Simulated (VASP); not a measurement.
# Na8Ta8SbO23 (a cell with a defect) in VASP: single point with PBEsol

Aim: the single point of Na8Ta8SbO23 (a cell with a defect) with PBEsol.

Everything below comes from runs of VASP 6.6.1. Logs are shortened: lines on timing, memory, paths and dates and some standing lists are left out, and cuts for length are marked.

## 1. The cell of the first run

The cell holds a defect, 40 atoms: a = 7.890 Å, b = 7.890 Å, c = 7.890 Å, α = 90.00°, β = 90.00°, γ = 90.00°.

## 2. Single point, PBEsol

Contents of INCAR:

```
PREC = Accurate ; ENCUT = 520
EDIFF = 1E-6 ; ISMEAR = -1
SIGMA = 0.05 ; LREAL = Auto
LASPH = True ; NELM = 120
ALGO = Normal ; ISIF = 2
LWAVE = False ; LCHARG = False
GGA = PS ; NELECT = 288.0
ISYM = 0 ; NBANDS = 170
GGA_COMPAT = False
```

Contents of KPOINTS:

```
Automatic mesh
0
Gamma
  1 1 1
  0.25 0.25 0.25
```

Contents of POSCAR:

```
Na8Ta8SbO23
1.0
    7.8902120000      0.0000000000      0.0000000000
    0.0000000000      7.8902120000      0.0000000000
    0.0000000000      0.0000000000      7.8902120000
Na Ta O Sb
8 8 23 1
Direct
    0.9795600000      0.0008290000      0.9968840000
    0.9206790000      0.9811390000      0.4821590000
    0.9874820000      0.5292620000      0.9924060000
    0.0092640000      0.5193170000      0.5005570000
    0.5032180000      0.0048010000      0.9937420000
    0.5365140000      0.9366550000      0.4740250000
    0.5088860000      0.5181760000      0.9837500000
    0.4650390000      0.4984700000      0.5029950000
    0.2366620000      0.2492630000      0.2336360000
    0.2348820000      0.2911370000      0.7996200000
    0.2524550000      0.7465580000      0.2318610000
    0.2457360000      0.7959060000      0.7374350000
    0.7376960000      0.2480100000      0.2467150000
    0.7415690000      0.2581540000      0.7460740000
    0.7532490000      0.7382130000      0.2382840000
    0.7480140000      0.7527400000      0.7445230000
    0.3436520000      0.2728750000      0.0156530000
    0.2371650000      0.7005990000      0.9904080000
    0.2756020000      0.7378930000      0.4827000000
    0.7155840000      0.2289360000      0.0029220000
    0.7947380000      0.2746720000      0.5023050000
    0.7644270000      0.7799280000      0.9942600000
    0.7414870000      0.7296300000      0.4935280000
    0.0025830000      0.2132640000      0.2050080000
    0.9969190000      0.2746950000      0.8235180000
    0.0015690000      0.7735520000      0.2534260000
    0.9975580000      0.7703210000      0.7256910000
    0.5092330000      0.2871200000      0.2903990000
    0.5083650000      0.2945520000      0.7346120000
    0.5077770000      0.7078790000      0.2260380000
    0.4994460000      0.7623820000      0.7547280000
    0.2875600000      0.9810050000      0.2048030000
    0.2381340000      0.0020200000      0.8620110000
    0.2098520000      0.4828330000      0.2703150000
    0.2349880000      0.5129780000      0.7232400000
    0.7255340000      0.9974630000      0.2676270000
    0.7428630000      0.0102550000      0.7251520000
    0.7893940000      0.4981010000      0.2193770000
    0.7611510000      0.5130290000      0.7766070000
    0.2417330000      0.1003650000      0.5337090000
```

Potentials or basis: VASP PAW PBE potentials, release 64 (Na_pv, Ta_pv, O, Sb).

The run is started by

```bash
cat potpaw_PBE.64/Na_pv/POTCAR potpaw_PBE.64/Ta_pv/POTCAR potpaw_PBE.64/O/POTCAR potpaw_PBE.64/Sb/POTCAR > POTCAR
mpirun -np 1 vasp_std > vasp.out
```

OUTCAR:

```text
PREC = Accurate
   ENCUT = 520
   EDIFF = 1E-6
   ISMEAR = -1
   LREAL = Auto
   LASPH = True
   NELM = 120
   ISIF = 2
   GGA = PS
   NELECT = 288.0
   ISYM = 0

 ion  position               nearest neighbor table
   1  0.980  0.001  0.997-  33 2.30  24 2.35
   2  0.921  0.981  0.482-  36 2.29  40 2.73  15 3.02  16 3.06  13 3.16
   3  0.987  0.529  0.992-  10 3.11  15 3.15
   4  0.009  0.519  0.501-
   5  0.503  0.005  0.994-  33 2.34
   6  0.537  0.937  0.474-  36 2.26  23 2.30  40 2.70  15 2.97  16 3.07
   7  0.509  0.518  0.984-  17 2.35  10 3.16
   8  0.465  0.498  0.503-
   9  0.237  0.249  0.234-  34 1.88  24 1.88  17 1.92  32 2.17  28 2.22  40 2.64  10 3.44
  10  0.235  0.291  0.800-  35 1.85  25 1.89  17 1.91  29 2.22  33 2.33  40 2.58   3 3.11   7 3.16
                             9 3.44
  11  0.252  0.747  0.232-  32 1.88  18 1.94  19 1.99  26 2.00  30 2.04  34 2.13  40 3.67
  12  0.246  0.796  0.737-  33 1.90  27 1.97  31 2.02  19 2.07  18 2.13  35 2.24  40 2.89
  13  0.738  0.248  0.247-  28 1.86  20 1.94  36 1.99  38 2.03  21 2.08  24 2.13   2 3.16
  14  0.742  0.258  0.746-  29 1.86  37 1.96  21 1.97  39 2.03  20 2.05  25 2.11
  15  0.753  0.738  0.238-  38 1.92  30 1.95  22 1.96  26 1.98  23 2.02  36 2.07   6 2.97   2 3.02
                             3 3.15
  16  0.748  0.753  0.745-  39 1.91  31 1.96  27 1.98  22 1.99  23 1.99  37 2.04   2 3.06   6 3.07

  17  0.344  0.273  0.016-  10 1.91   9 1.92   7 2.35
  18  0.237  0.701  0.990-  11 1.94  12 2.13
  19  0.276  0.738  0.483-  11 1.99  12 2.07
  20  0.716  0.229  0.003-  13 1.94  14 2.05
  21  0.795  0.275  0.502-  14 1.97  13 2.08
  22  0.764  0.780  0.994-  15 1.96  16 1.99
  23  0.741  0.730  0.494-  16 1.99  15 2.02   6 2.30
  24  0.003  0.213  0.205-   9 1.88  13 2.13   1 2.35
  25  0.997  0.275  0.824-  10 1.89  14 2.11
  26  0.002  0.774  0.253-  15 1.98  11 2.00
  27  0.998  0.770  0.726-  12 1.97  16 1.98
  28  0.509  0.287  0.290-  13 1.86   9 2.22
  29  0.508  0.295  0.735-  14 1.86  10 2.22
  30  0.508  0.708  0.226-  15 1.95  11 2.04
  31  0.499  0.762  0.755-  16 1.96  12 2.02
  32  0.288  0.981  0.205-  11 1.88   9 2.17  40 2.78
  33  0.238  0.002  0.862-  12 1.90   1 2.30  10 2.33   5 2.34  40 2.70
  34  0.210  0.483  0.270-   9 1.88  11 2.13
  35  0.235  0.513  0.723-  10 1.85  12 2.24
  36  0.726  0.997  0.268-  13 1.99  15 2.07   6 2.26   2 2.29
  37  0.743  0.010  0.725-  14 1.96  16 2.04
  38  0.789  0.498  0.219-  15 1.92  13 2.03
  39  0.761  0.513  0.777-  16 1.91  14 2.03
  40  0.242  0.100  0.534-  10 2.58   9 2.64   6 2.70  33 2.70   2 2.73  32 2.78  12 2.89  11 3.67

IMPORTANT INFORMATION: All symmetrisations will be switched off!
NOSYMM: (Re-)initialisation of all symmetry stuff for point group C_1.

----------------------------------------------------------------------------------------

                                     Primitive cell

  volume of cell :     491.2087

  direct lattice vectors                    reciprocal lattice vectors
     7.890212000  0.000000000  0.000000000     0.126739307  0.000000000  0.000000000
     0.000000000  7.890212000  0.000000000     0.000000000  0.126739307  0.000000000
     0.000000000  0.000000000  7.890212000     0.000000000  0.000000000  0.126739307

  length of vectors
     7.890212000  7.890212000  7.890212000     0.126739307  0.126739307  0.126739307

  position of ions in fractional coordinates (direct lattice)
     0.979560000  0.000829000  0.996884000
     0.920679000  0.981139000  0.482159000
     0.987482000  0.529262000  0.992406000
     0.009264000  0.519317000  0.500557000
     0.503218000  0.004801000  0.993742000
     0.536514000  0.936655000  0.474025000
[... 32 lines left out ...]
     0.761151000  0.513029000  0.776607000
     0.241733000  0.100365000  0.533709000

  ion indices of the primitive-cell ions
   primitive index   ion index
                 1           1
                 2           2
                 3           3
                 4           4
                 5           5
                 6           6
[... 32 lines left out ...]
                39          39
                40          40

----------------------------------------------------------------------------------------

 KPOINTS: Automatic mesh

Automatic generation of k-mesh.
 Grid dimensions read from file:
 generate k-points for:    1    1    1

 Generating k-lattice:

  Cartesian coordinates                     Fractional coordinates (reciprocal lattice)
     0.126739307  0.000000000  0.000000000     1.000000000  0.000000000  0.000000000
     0.000000000  0.126739307  0.000000000     0.000000000  1.000000000  0.000000000
     0.000000000  0.000000000  0.126739307     0.000000000  0.000000000  1.000000000

  Length of vectors
     0.126739307  0.126739307  0.126739307

  Shift w.r.t. Gamma in fractional coordinates (k-lattice)
     0.250000000  0.250000000  0.250000000

 Subroutine IBZKPT returns following result:
 ===========================================

 Found      4 irreducible k-points:

 Following reciprocal coordinates:
            Coordinates               Weight
  0.250000  0.250000  0.250000      2.000000
 -0.250000  0.250000  0.250000      2.000000
 -0.250000 -0.250000  0.250000      2.000000
  0.250000 -0.250000  0.250000      2.000000
   k-points           NKPTS =      4   k-points in BZ     NKDIM =      4   number of bands    NBANDS=    170
   number of dos      NEDOS =    301   number of ions     NIONS =     40
   total plane-waves  NPLWV = 216000
   dimension x,y,z NGX =    60 NGY =   60 NGZ =   60
   dimension x,y,z NGXF=   120 NGYF=  120 NGZF=  120
   ions per type =               8   8  23   1
   NGX,Y,Z   is equivalent  to a cutoff of  12.64, 12.64, 12.64 a.u.
   NGXF,Y,Z  is equivalent  to a cutoff of  25.28, 25.28, 25.28 a.u.
 SYSTEM =  unknown system
   PREC   = accura    normal or accurate (medium, high low for compatibility)
   ISTART =      0    job   : 0-new  1-cont  2-samecut
   ICHARG =      2    charge: 1-file 2-atom 10-const
   ISPIN  =      1    spin polarized calculation?
   LNONCOLLINEAR =      F non collinear calculations
   LSORBIT =      F    spin-orbit coupling
   LASPH  =      T    aspherical Exc in radial PAW
   ENCUT  =  520.0 eV  38.22 Ry    6.18 a.u.  14.67 14.67 14.67*2*pi/ulx,y,z
   NELM   =    120;   NELMIN=  2; NELMDL= -5     # of ELM steps
   EDIFF  = 0.1E-05   stopping-criterion for ELM
   LREAL  =      T    real-space projection
   EDIFFG = 0.1E-04   stopping-criterion for IOM
   NSW    =      0    number of steps for IOM
   IBRION =     -1    ionic relax: 0-MD 1-quasi-New 2-CG
   NFREE  =      0    steps in history (QN), initial steepest desc. (CG)
   ISIF   =      2    stress and relaxation
   ISYM   =      0    0-nonsym 1-usesym 2-fastsym
   POTIM  = 0.5000    time-step for ionic-motion
   TEBEG  =    0.0;   TEEND  =   0.0 temperature during run
   PSTRESS=    0.0 pullay stress
   NELECT =     288.0000    total number of electrons
   NUPDOWN=      -1.0000    fix difference up-down
   EMIN   =  10.00;   EMAX   =-10.00  energy-range for DOS
   EFERMI =   0.00;   METHOD = LEGACY
   ISMEAR =    -1;   SIGMA  =   0.05  broadening in eV -4-tet -1-fermi 0-gaus
   EFERMI_NEDOS =   21; number of points for ismear=-14 and -15
   IALGO  =     38    algorithm
   IMIX   =      4    mixing-type and parameters
     AMIX     =   0.40;   BMIX     =  1.00
     AMIX_MAG =   1.60;   BMIX_MAG =  1.00
  volume/ion in A,a.u.               =      12.28        82.87
  Fermi-wavevector in a.u.,A,eV,Ry     =   1.370199  2.589301 25.544195  1.877445
  Thomas-Fermi vector in A             =   2.496007
   LORBIT       =      0    0 simple, 1 ext, 2 COOP (PROOUT), +10 PAW based schemes
   GGA     = PS    functional components
   LHFCALC =     F    Hartree Fock is set to
   AEXX    =    0.0000 exact exchange contribution
   IVDW    =     0    specifies the selected vdW correction
   LEPSILON=     F    determine dielectric tensor
   LRPA    =     F    only Hartree local field effects (RPA)
 non-spin polarized calculation
  energy-cutoff  :      520.00
  volume of cell :      491.21
 maximum number of plane-waves:     13250
 NGX is ok and might be reduce to    60
   NGX = 29   NGY = 29   NGZ = 29

 number of electron     288.0000012 magnetization

 Free energy of the ion-electron system (eV)
  ---------------------------------------------------
  ext. energy  EPLUGINS =         0.00000000
  ---------------------------------------------------
  free energy    TOTEN  =      -328.88687848 eV

  energy without entropy =     -328.88683074  energy(sigma->0) =     -328.88685461

 E-fermi :   4.5371     XC(G=0): -10.8937

 val. band max:        4.0205890268   @ k =  -0.2500   0.2500   0.2500
 cond. band min:       5.0786255064   @ k =   0.2500  -0.2500   0.2500
 fundamental gap:      1.0580364796
 Fermi energy:         4.5371346048

 k-point     1 :       0.2500    0.2500    0.2500
  band No.  band energies     occupation
      1     -32.2492      2.00000
      2     -32.1980      2.00000
      3     -32.1758      2.00000
      4     -32.1663      2.00000
      5     -32.1490      2.00000
      6     -32.1330      2.00000
[... 148 lines left out ...]
    155       6.7165      0.00000
    156       6.7972      0.00000

 k-point     2 :      -0.2500    0.2500    0.2500
  band No.  band energies     occupation
      1     -32.2492      2.00000
      2     -32.1980      2.00000
      3     -32.1758      2.00000
      4     -32.1663      2.00000
      5     -32.1490      2.00000
      6     -32.1330      2.00000
[... 148 lines left out ...]
    155       6.7061      0.00000
    156       6.7687      0.00000

 k-point     3 :      -0.2500   -0.2500    0.2500
  band No.  band energies     occupation
      1     -32.2492      2.00000
      2     -32.1980      2.00000
      3     -32.1758      2.00000
      4     -32.1663      2.00000
      5     -32.1490      2.00000
      6     -32.1330      2.00000
[... 148 lines left out ...]
    155       6.7329      0.00000
    156       6.8413      0.00000

 k-point     4 :       0.2500   -0.2500    0.2500
  band No.  band energies     occupation
      1     -32.2492      2.00000
      2     -32.1980      2.00000
      3     -32.1758      2.00000
      4     -32.1663      2.00000
      5     -32.1490      2.00000
      6     -32.1330      2.00000
[... 148 lines left out ...]
    155       6.6876      0.00000
    156       6.7882      0.00000
 [bands above 156 left out]

------------------------ aborting loop because EDIFF is reached ----------------------------------------

  FORCE on cell =-STRESS in cart. coord.  units (eV):
  Direction    XX          YY          ZZ          XY          YZ          ZX
  --------------------------------------------------------------------------------------
  -------------------------------------------------------------------------------------
  Total       12.3684734     10.9519114     23.0941548      0.0451172      5.6580994      0.3472723
  in kB       40.3423010     35.7218949     75.3263003      0.1471590     18.4550462      1.1326996
  external PRESSURE =      50.4634987 kB  Pullay stress =       0.0000000 kB

 VOLUME and BASIS-vectors are now :
 -----------------------------------------------------------------------------
  energy-cutoff  :      520.00
  volume of cell :      491.21
      direct lattice vectors                 reciprocal lattice vectors
     7.890212000  0.000000000  0.000000000     0.126739307  0.000000000  0.000000000
     0.000000000  7.890212000  0.000000000     0.000000000  0.126739307  0.000000000
     0.000000000  0.000000000  7.890212000     0.000000000  0.000000000  0.126739307

 POSITION                                       TOTAL-FORCE (eV/Angst)
 -----------------------------------------------------------------------------------
      7.72894      0.00654      7.86563        -0.011544      0.005299      0.001710
      7.26435      7.74139      3.80434         0.018333      0.008472      0.006471
      7.79144      4.17599      7.83029         0.011325     -0.004453      0.002091
      0.07309      4.09752      3.94950        -0.005072     -0.006371     -0.002283
      3.97050      0.03788      7.84084         0.013788     -0.003255      0.000987
      4.23321      7.39041      3.74016        -0.001806      0.007648      0.009108
[... 32 lines left out ...]
      6.00564      4.04791      6.12759         0.002452     -0.058234     -0.003714
      1.90732      0.79190      4.21108        -0.063658      0.056379      0.055077
 -----------------------------------------------------------------------------------
    total drift:                                0.007766      0.007881      0.005312

  FREE ENERGIE OF THE ION-ELECTRON SYSTEM (eV)
  ---------------------------------------------------
  free  energy   TOTEN  =      -328.8868784829 eV

  energy  without entropy=     -328.8868307404  energy(sigma->0) =     -328.88685461
```

It took 11 min on 1 thread of Intel Xeon Platinum 8488C (Sapphire Rapids), shared host; peak memory 0.61 GiB.

Results:

* Free energy: -328.8869 eV
* Largest force: 0.315 eV/Å

Forces in eV/Å, atoms in the order of the input:
```
Na  -0.012  0.005  0.002
Na   0.018  0.008  0.006
Na   0.011 -0.004  0.002
Na  -0.005 -0.006 -0.002
Na   0.014 -0.003  0.001
Na  -0.002  0.008  0.009
Na   0.000 -0.005  0.005
Na   0.001 -0.004  0.000
Ta   0.145 -0.176  0.161
Ta   0.140 -0.264 -0.098
Ta  -0.054 -0.144  0.183
Ta   0.028 -0.034 -0.051
Ta   0.183  0.068  0.114
Ta   0.077  0.094  0.125
Ta   0.017  0.128  0.093
Ta  -0.006  0.124  0.044
O    0.056  0.078 -0.037
O    0.029 -0.022 -0.150
O    0.024 -0.053  0.021
O   -0.018 -0.038 -0.084
O    0.014 -0.024 -0.055
O    0.012 -0.012 -0.047
O   -0.014 -0.019 -0.032
O   -0.166 -0.020 -0.082
O   -0.121 -0.048 -0.006
O    0.015 -0.028 -0.003
O    0.008 -0.004 -0.002
O   -0.167 -0.028 -0.015
O   -0.102 -0.010 -0.024
O   -0.059 -0.002 -0.018
O   -0.032 -0.027  0.011
O    0.003  0.205 -0.068
O    0.010  0.124  0.058
O    0.021  0.168  0.026
O   -0.009  0.188 -0.048
O   -0.043 -0.071 -0.014
O    0.014 -0.072 -0.045
O    0.029 -0.076 -0.034
O    0.002 -0.058 -0.004
Sb  -0.064  0.056  0.055
```

Caveat: the cell carries a net charge on a neutralising background, which shifts energy and pressure; the cell is charged against a uniform background, so pressure and absolute levels hang on convention; the PAW data sets were made with another functional, which shifts forces and pressure a little; spin-orbit coupling is left out, which moves the levels of the heavy elements.
